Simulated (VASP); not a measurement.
Input:

```
CELL_PARAMETERS angstrom
      3.74319     0.00000     0.00000
     -1.87159     3.24170     0.00000
      0.00000     0.00000     6.41283
ATOMIC_POSITIONS crystal
  Co 0.00000 0.00000 0.00000
  Br 0.33333 0.66667 0.22196
  Br 0.66667 0.33333 0.77804
```

Calculation: PBEsol GGA, VASP's PBE PAW potentials (set 64) (plane waves; VASP). Run with 300 eV cut-off, 7×7×4 Γ-centred mesh, Gaussian smearing of 0.050 eV, potentials Co Br.

At this cut-off the stress carries a Pulay error, which pulls relaxed volumes low. Energy and stress use the plane-wave basis of the starting cell. The run has a spin-polarised start. Other spin orders were not tried in this run.

The ions, cell shape and volume are relaxed. Predict the relaxed structure.

```
CELL_PARAMETERS angstrom
      3.61470     0.00000     0.00000
     -1.80735     3.13042     0.00000
      0.00000     0.00000     6.32284
ATOMIC_POSITIONS crystal
  Co 0.00000 0.00000 0.00000
  Br 0.33333 0.66667 0.22544
  Br 0.66667 0.33333 0.77456
```
Space group P-3m1 (164), at a tolerance of 0.03 Å. The cell ends with 2.96 μB, on the sites 2.38 0.20 0.20 μB.

How do energy and volume change from the first to the last step?

The energy (σ→0) changes by -17.4 meV/atom and the volume by -8.1 %, in 25 ionic steps.

The structure comes from a computed database's CoBr2 entry (P-3m1); how it stands against other phases isn't given here. This run relaxes it. Symmetry was kept, so distortions that lower it aren't found. The run is one of a series of settings (EDIFFG = -0.01, IBRION = 2, ISIF = 3, NSW = 50 against the base run), some of them coarse on purpose.
